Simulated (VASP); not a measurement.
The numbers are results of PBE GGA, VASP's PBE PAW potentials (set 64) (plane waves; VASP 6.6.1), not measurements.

VASP ran on this input.

### INCAR
```
# general
SYSTEM  = NbC
PREC    = Accurate
ENCUT   = 600
LREAL   = .FALSE.
LASPH   = .TRUE.

# electronic loop
EDIFF   = 1E-7
NELM    = 100
ALGO    = Normal
LMAXMIX = 4

# smearing
ISMEAR  = 1
SIGMA   = 0.1

# functional
GGA     = PE

# ions
IBRION  = 2
NSW     = 30
ISIF    = 2
EDIFFG  = -0.01

# output
LWAVE   = .FALSE.
LCHARG  = .FALSE.
```

KPOINTS:
```
Automatic mesh
0
Gamma
14 14 14
0 0 0
```

### POSCAR
```
NbC
1.0
  0.0000000000   2.2861318150   2.2861318150
  2.2413057010   0.0448261140   2.2413057010
  2.2413057010   2.2413057010   0.0448261140
Nb C
1 1
direct
  0.0000000000   0.0000000000   0.0000000000
  0.5000000000   0.5000000000   0.5000000000
```

POTCAR, in this order: Nb_sv C (PBE.64 set). Program: vasp_std.

What VASP printed:

File OUTCAR:
```
 ion  position               nearest neighbor table
   1  0.000  0.000  0.000-   2 2.24   2 2.24   2 2.24   2 2.24   2 2.24   2 2.24
   2  0.500  0.500  0.500-   1 2.24   1 2.24   1 2.24   1 2.24   1 2.24   1 2.24
  LATTYP: Found a body centered orthorhombic cell.
 ALAT       =     3.1062912214
 B/A-ratio  =     1.0408163265
 C/A-ratio  =     1.4430750636
 Subroutine PRICEL returns:
 Original cell was already a primitive cell.
 Subroutine GETGRP returns: Found  8 space group operations
The static configuration has the point symmetry D_2h.
The dynamic configuration has the point symmetry D_2h.
 Subroutine INISYM returns: Found  8 space group operations
 Subroutine IBZKPT returns following result:
 Found    428 irreducible k-points:

 Following reciprocal coordinates:
            Coordinates               Weight
  0.000000  0.000000  0.000000      1.000000
  0.071429  0.000000  0.000000      4.000000
  0.142857  0.000000  0.000000      4.000000
  0.214286  0.000000  0.000000      4.000000
  0.285714 -0.000000 -0.000000      4.000000
  0.357143  0.000000  0.000000      4.000000
  0.428571  0.000000  0.000000      4.000000
  0.500000  0.000000  0.000000      2.000000
  0.000000  0.071429 -0.000000      4.000000
  0.071429  0.071429 -0.000000      4.000000
  0.142857  0.071429 -0.000000      8.000000
  0.214286  0.071429  0.000000      8.000000
  0.285714  0.071429 -0.000000      8.000000
  0.357143  0.071429 -0.000000      8.000000
  0.428571  0.071429  0.000000      8.000000
  0.500000  0.071429  0.000000      8.000000
 -0.428571  0.071429  0.000000      8.000000
 -0.357143  0.071429 -0.000000      8.000000
 -0.285714  0.071429  0.000000      8.000000
 -0.214286  0.071429 -0.000000      8.000000
 -0.142857  0.071429 -0.000000      8.000000
 -0.071429  0.071429 -0.000000      8.000000
  0.000000  0.142857 -0.000000      4.000000
  0.071429  0.142857  0.000000      8.000000
  0.142857  0.142857 -0.000000      4.000000
  0.214286  0.142857  0.000000      8.000000
  0.285714  0.142857 -0.000000      8.000000
  0.357143  0.142857 -0.000000      8.000000
  0.428571  0.142857  0.000000      8.000000
  0.500000  0.142857  0.000000      8.000000
 -0.428571  0.142857 -0.000000      8.000000
 -0.357143  0.142857  0.000000      8.000000
 -0.285714  0.142857 -0.000000      8.000000
 -0.214286  0.142857 -0.000000      8.000000
 -0.142857  0.142857  0.000000      8.000000
 -0.071429  0.142857 -0.000000      8.000000
  0.000000  0.214286 -0.000000      4.000000
  0.071429  0.214286  0.000000      8.000000
  0.142857  0.214286 -0.000000      8.000000
  0.214286  0.214286  0.000000      4.000000
   k-points           NKPTS =    428   k-points in BZ     NKDIM =    428   number of bands    NBANDS=     12
   number of dos      NEDOS =    301   number of ions     NIONS =      2
   total plane-waves  NPLWV =  21952
   dimension x,y,z NGX =    28 NGY =   28 NGZ =   28
   dimension x,y,z NGXF=    56 NGYF=   56 NGZF=   56
   ions per type =               1   1
   PREC   = accura    normal or accurate (medium, high low for compatibility)
   ISTART =      0    job   : 0-new  1-cont  2-samecut
   ICHARG =      2    charge: 1-file 2-atom 10-const
   ISPIN  =      1    spin polarized calculation?
   LNONCOLLINEAR =      F non collinear calculations
   LSORBIT =      F    spin-orbit coupling
   INIWAV =      1    electr: 0-lowe 1-rand  2-diag
   ENCUT  =  600.0 eV  44.10 Ry    6.64 a.u.   6.46  6.33  6.33*2*pi/ulx,y,z
   NELM   =    100;   NELMIN=  2; NELMDL= -5     # of ELM steps
   EDIFF  = 0.1E-06   stopping-criterion for ELM
   LREAL  =      F    real-space projection
...
```

OSZICAR:
```
       N       E                     dE             d eps       ncg     rms          rms(c)
DAV:   1     0.165768910927E+03    0.16577E+03   -0.10031E+04 10280   0.158E+03
DAV:   2    -0.131261154639E+02   -0.17890E+03   -0.17154E+03 11404   0.525E+02
DAV:   3    -0.236089727481E+02   -0.10483E+02   -0.99348E+01 14804   0.102E+02
DAV:   4    -0.242695257705E+02   -0.66055E+00   -0.65691E+00 15628   0.261E+01
DAV:   5    -0.243017740466E+02   -0.32248E-01   -0.32198E-01 15736   0.454E+00    0.130E+01
DAV:   6    -0.206679483251E+02    0.36338E+01   -0.19512E+01 15956   0.388E+01    0.389E+00
DAV:   7    -0.205324280996E+02    0.13552E+00   -0.79825E-01 14784   0.966E+00    0.229E+00
DAV:   8    -0.205299025557E+02    0.25255E-02   -0.11909E-01 14216   0.384E+00    0.641E-01
DAV:   9    -0.205273369233E+02    0.25656E-02   -0.21547E-02 14048   0.120E+00    0.303E-01
DAV:  10    -0.205277237142E+02   -0.38679E-03   -0.15474E-03 16228   0.484E-01    0.107E-01
DAV:  11    -0.205276379394E+02    0.85775E-04   -0.54304E-04 12788   0.168E-01    0.242E-02
DAV:  12    -0.205276373621E+02    0.57723E-06   -0.35982E-05 15404   0.919E-02    0.737E-03
DAV:  13    -0.205276370279E+02    0.33419E-06   -0.15822E-06 15812   0.117E-02    0.522E-03
DAV:  14    -0.205276371850E+02   -0.15709E-06   -0.52973E-07 12956   0.130E-02    0.432E-03
DAV:  15    -0.205276371210E+02    0.64055E-07   -0.33389E-08  7260   0.327E-03
   1 F= -.20527637E+02 E0= -.20527543E+02  d E =-.205276E+02
```

File OUTCAR:
```
------------------------ aborting loop because EDIFF is reached ----------------------------------------
  FORCE on cell =-STRESS in cart. coord.  units (eV):
  Direction    XX          YY          ZZ          XY          YZ          ZX
  --------------------------------------------------------------------------------------
  Total       -0.0660857      0.0478191      0.0478191      0.0000000     -0.9475113      0.0000000
  in kB       -4.7039075      3.4037104      3.4037104      0.0000000    -67.4427780      0.0000000
  external PRESSURE =       0.7011711 kB  Pullay stress =       0.0000000 kB
  volume of cell :       22.51
      direct lattice vectors                 reciprocal lattice vectors
     0.000000000  2.286131815  2.286131815    -0.223084249  0.218710048  0.218710048
     2.241305701  0.044826114  2.241305701     0.223084249 -0.227636989  0.227636989
     2.241305701  2.241305701  0.044826114     0.223084249  0.227636989 -0.227636989
  FREE ENERGIE OF THE ION-ELECTRON SYSTEM (eV)
  ---------------------------------------------------
  free  energy   TOTEN  =       -20.5276371210 eV

  energy  without entropy=      -20.5273559047  energy(sigma->0) =      -20.52754338

 reached required accuracy - stopping structural energy minimisation
```
(Selected blocks of OUTCAR.)

The compound is NbC in the rock salt structure. This cell was strained or had an atom moved on purpose. The electron count is odd and the run is not spin-polarised, which forces a metal.
